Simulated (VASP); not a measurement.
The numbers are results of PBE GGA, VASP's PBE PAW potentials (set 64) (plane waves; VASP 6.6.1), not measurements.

VASP ran on this input.

File KPOINTS:
```
Automatic mesh
0
Gamma
1 1 1
0 0 0
```

**INCAR**
```
EDIFFG  =  -0.03   ! ionic stop
EDIFF  =  1E-5
NELM  =  100
GGA  =  PE
LCHARG  =  F
NELECT  =  254.0
ISIF  =  2
ALGO  =  Fast
SIGMA  =  0.05   ! width (eV)
ENCUT  =  400
LREAL  =  Auto   ! projection in real space or not
IBRION  =  2   ! conjugate gradients
NSW  =  60   ! most ionic steps
LMAXMIX  =  4   ! l cut-off of mixed one-centre charges
NELMIN  =  4
SYSTEM  =  Al32As31Si
LWAVE  =  T
ISYM  =  0
LASPH  =  T   ! aspherical one-centre terms
PREC  =  Normal
ISMEAR  =  0
```

### POSCAR
```
Al32As31Si
1.0
 11.4648462108   0.0000000000   0.0000000000
  0.0000000000  11.4648462108   0.0000000000
  0.0000000000   0.0000000000  11.4648462108
Al As Si
32 31 1
direct
  0.5000000000   0.0000000000   0.0000000000
  0.7500000000   0.2500000000   0.0000000000
  0.7500000000   0.0000000000   0.2500000000
  0.0000000000   0.0000000000   0.0000000000
  0.2500000000   0.2500000000   0.0000000000
  0.5000000000   0.5000000000   0.0000000000
  0.7500000000   0.7500000000   0.0000000000
  0.2500000000   0.0000000000   0.2500000000
  0.4978540000   0.2461960000   0.2537740000
  0.7490380000   0.4989290000   0.2513390000
  0.5000000000   0.0000000000   0.5000000000
  0.7523820000   0.2483390000   0.5042240000
  0.7500000000   0.0000000000   0.7500000000
  0.0000000000   0.5000000000   0.0000000000
  0.2500000000   0.7500000000   0.0000000000
  0.0000000000   0.2500000000   0.2500000000
  0.2500000000   0.5000000000   0.2500000000
  0.5000000000   0.7500000000   0.2500000000
  0.0000000000   0.0000000000   0.5000000000
  0.2500000000   0.2500000000   0.5000000000
  0.4995310000   0.4975660000   0.5034070000
  0.7500000000   0.7500000000   0.5000000000
  0.2500000000   0.0000000000   0.7500000000
  0.5000000000   0.2500000000   0.7500000000
  0.7500000000   0.5000000000   0.7500000000
  0.0000000000   0.7500000000   0.2500000000
  0.0000000000   0.5000000000   0.5000000000
  0.2500000000   0.7500000000   0.5000000000
  0.0000000000   0.2500000000   0.7500000000
  0.2500000000   0.5000000000   0.7500000000
  0.5000000000   0.7500000000   0.7500000000
  0.0000000000   0.7500000000   0.7500000000
  0.6250000000   0.1250000000   0.1250000000
  0.8750000000   0.3750000000   0.1250000000
  0.8750000000   0.1250000000   0.3750000000
  0.1250000000   0.1250000000   0.1250000000
  0.3750000000   0.3750000000   0.1250000000
  0.6250000000   0.6250000000   0.1250000000
  0.8750000000   0.8750000000   0.1250000000
  0.3750000000   0.1250000000   0.3750000000
  0.8750000000   0.6250000000   0.3750000000
  0.6250000000   0.1250000000   0.6250000000
  0.8750000000   0.3750000000   0.6250000000
  0.8750000000   0.1250000000   0.8750000000
  0.1250000000   0.6250000000   0.1250000000
  0.3750000000   0.8750000000   0.1250000000
  0.1250000000   0.3750000000   0.3750000000
  0.3750000000   0.6250000000   0.3750000000
  0.6250000000   0.8750000000   0.3750000000
  0.1250000000   0.1250000000   0.6250000000
  0.3750000000   0.3750000000   0.6250000000
  0.6250000000   0.6250000000   0.6250000000
  0.8750000000   0.8750000000   0.6250000000
  0.3750000000   0.1250000000   0.8750000000
  0.6250000000   0.3750000000   0.8750000000
  0.8750000000   0.6250000000   0.8750000000
  0.1250000000   0.8750000000   0.3750000000
  0.1250000000   0.6250000000   0.6250000000
  0.3750000000   0.8750000000   0.6250000000
  0.1250000000   0.3750000000   0.8750000000
  0.3750000000   0.6250000000   0.8750000000
  0.6250000000   0.8750000000   0.8750000000
  0.1250000000   0.8750000000   0.8750000000
  0.6254120000   0.3791280000   0.3785100000
```

POTCAR, in this order: Al As Si (PBE.64 set). Program: vasp_gam.

The cell is charged, with a uniform compensating background. The supercell is sampled at Γ alone, which is coarse: total energies, pressure and levels can be off, energies of defects by several tenths of an eV.

Question: Estimate the energy per atom (σ→0).

Answer: 
```yaml
energy per atom (σ→0): -4.670 eV/atom
```

OSZICAR:
```
...
RMM:   4    -0.298924234910E+03   -0.27015E-05   -0.58879E-05   284   0.160E-02
   7 F= -.29892423E+03 E0= -.29888625E+03  d E =-.284252E-02
       N       E                     dE             d eps       ncg     rms          rms(c)
DAV:   1    -0.298925067022E+03   -0.83481E-03   -0.20379E-02   336   0.280E-01    0.761E-02
RMM:   2    -0.298925068305E+03   -0.12828E-05   -0.11890E-03   320   0.662E-02    0.220E-02
RMM:   3    -0.298925082719E+03   -0.14414E-04   -0.18319E-04   322   0.291E-02    0.134E-02
RMM:   4    -0.298925084329E+03   -0.16105E-05   -0.34422E-05   225   0.134E-02
   8 F= -.29892508E+03 E0= -.29888689E+03  d E =-.849419E-03
```

The cell is a supercell with a defect, built from AlAs (zinc blende): Si_As, charge +1. The run is not spin-polarised, so no state with unpaired spins was tried.
